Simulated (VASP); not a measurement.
Method: PBE GGA, VASP's PBE PAW potentials (set 64) (plane waves; VASP 6.6.1).

The input files of a VASP run:

KPOINTS:
```
K-points
0
Gamma
  15 15 15
```

### INCAR
```
SYSTEM = ZrN
PREC = Accurate; ENCUT = 520; LREAL = .FALSE.
LASPH = .TRUE.
EDIFF = 1E-7; NELM = 100; ALGO = Normal
LMAXMIX = 4
ISMEAR = -5
GGA = PE
ISIF = 2
LWAVE = .FALSE.; LCHARG = .TRUE.; LORBIT = 11
NEDOS = 601
```

### POSCAR
```
ZrN
1
    0.0000000000     2.2978447746     2.2978447746
    2.2978447746    -0.0000000000     2.2978447746
    2.2978447746     2.2978447746     0.0000000000
Zr N
1 1
Direct
  0.0000000000   0.0000000000   0.0000000000
  0.5000000000   0.5000000000   0.5000000000
```

POTCAR, in this order: Zr_sv N (PBE.64 set). Program: vasp_std.

Output

### OUTCAR
```
 ion  position               nearest neighbor table
   1  0.000  0.000  0.000-   2 2.30   2 2.30   2 2.30   2 2.30   2 2.30   2 2.30
   2  0.500  0.500  0.500-   1 2.30   1 2.30   1 2.30   1 2.30   1 2.30   1 2.30
  LATTYP: Found a face centered cubic cell.
 ALAT       =     4.5956895492
 Subroutine PRICEL returns:
 Original cell was already a primitive cell.
 Subroutine GETGRP returns: Found 48 space group operations
The static configuration has the point symmetry O_h .
The dynamic configuration has the point symmetry O_h .
 Subroutine INISYM returns: Found 48 space group operations
 Subroutine IBZKPT returns following result:
 Found    120 irreducible k-points:

 Following reciprocal coordinates:
            Coordinates               Weight
  0.000000  0.000000  0.000000      1.000000
  0.066667  0.000000  0.000000      8.000000
  0.133333  0.000000  0.000000      8.000000
  0.200000  0.000000  0.000000      8.000000
  0.266667  0.000000  0.000000      8.000000
  0.333333  0.000000  0.000000      8.000000
  0.400000  0.000000  0.000000      8.000000
  0.466667  0.000000  0.000000      8.000000
  0.066667  0.066667  0.000000      6.000000
  0.133333  0.066667  0.000000     24.000000
  0.200000  0.066667  0.000000     24.000000
  0.266667  0.066667  0.000000     24.000000
  0.333333  0.066667  0.000000     24.000000
  0.400000  0.066667  0.000000     24.000000
  0.466667  0.066667  0.000000     24.000000
 -0.466667  0.066667  0.000000     24.000000
 -0.400000  0.066667  0.000000     24.000000
 -0.333333  0.066667  0.000000     24.000000
 -0.266667  0.066667  0.000000     24.000000
 -0.200000  0.066667  0.000000     24.000000
 -0.133333  0.066667  0.000000     24.000000
 -0.066667  0.066667  0.000000     12.000000
  0.133333  0.133333  0.000000      6.000000
  0.200000  0.133333  0.000000     24.000000
...
```

**OSZICAR**
```
       N       E                     dE             d eps       ncg     rms          rms(c)
DAV:   1     0.129836587903E+03    0.12984E+03   -0.95312E+03  2880   0.141E+03
DAV:   2    -0.168801884117E+02   -0.14672E+03   -0.13902E+03  3412   0.368E+02
DAV:   3    -0.235704418978E+02   -0.66903E+01   -0.66047E+01  3932   0.765E+01
DAV:   4    -0.238346047681E+02   -0.26416E+00   -0.26395E+00  3880   0.140E+01
DAV:   5    -0.238401043640E+02   -0.54996E-02   -0.54977E-02  3936   0.177E+00    0.219E+01
DAV:   6    -0.204590516597E+02    0.33811E+01   -0.17716E+01  3544   0.336E+01    0.910E+00
DAV:   7    -0.203921565140E+02    0.66895E-01   -0.12117E+00  3692   0.866E+00    0.626E+00
DAV:   8    -0.203774965437E+02    0.14660E-01   -0.22691E-01  3404   0.432E+00    0.106E+00
DAV:   9    -0.203705405301E+02    0.69560E-02   -0.62903E-02  3760   0.161E+00    0.452E-01
DAV:  10    -0.203701619934E+02    0.37854E-03   -0.47652E-03  3300   0.765E-01    0.225E-01
DAV:  11    -0.203701425307E+02    0.19463E-04   -0.35408E-04  3328   0.217E-01    0.349E-02
DAV:  12    -0.203701385531E+02    0.39776E-05   -0.75015E-06  4020   0.276E-02    0.781E-03
DAV:  13    -0.203701388729E+02   -0.31983E-06   -0.67524E-07  3392   0.787E-03    0.210E-03
DAV:  14    -0.203701388342E+02    0.38739E-07   -0.60627E-08  1912   0.229E-03
   1 F= -.20370139E+02 E0= -.20370139E+02  d E =0.000000E+00
```

### OUTCAR
```
------------------------ aborting loop because EDIFF is reached ----------------------------------------
  FORCE on cell =-STRESS in cart. coord.  units (eV):
  Direction    XX          YY          ZZ          XY          YZ          ZX
  --------------------------------------------------------------------------------------
  Total        0.0098236      0.0098236      0.0098236     -0.0000000     -0.0000000      0.0000000
  in kB        0.6486208      0.6486208      0.6486208     -0.0000000     -0.0000000      0.0000000
  external PRESSURE =       0.6486208 kB  Pullay stress =       0.0000000 kB
  volume of cell :       24.27
      direct lattice vectors                 reciprocal lattice vectors
     0.000000000  2.297844775  2.297844775    -0.217595203  0.217595203  0.217595203
     2.297844775  0.000000000  2.297844775     0.217595203 -0.217595203  0.217595203
     2.297844775  2.297844775  0.000000000     0.217595203  0.217595203 -0.217595203
  FREE ENERGIE OF THE ION-ELECTRON SYSTEM (eV)
  ---------------------------------------------------
  free  energy   TOTEN  =       -20.3701388342 eV

  energy  without entropy=      -20.3701388342  energy(sigma->0) =      -20.37013883

 total charge

# of ion       s       p       d       tot
------------------------------------------
    1        2.159   6.029   1.662   9.850
    2        1.242   2.471   0.000   3.712
--------------------------------------------------
tot          3.401   8.499   1.662  13.562
```
(Selected blocks of OUTCAR.)

For a metal the tetrahedron method with Blöchl corrections gives inexact stress and forces.

The compound is ZrN in the rock salt structure. It was relaxed first. The electron count is odd and the run is not spin-polarised, which forces a metal.
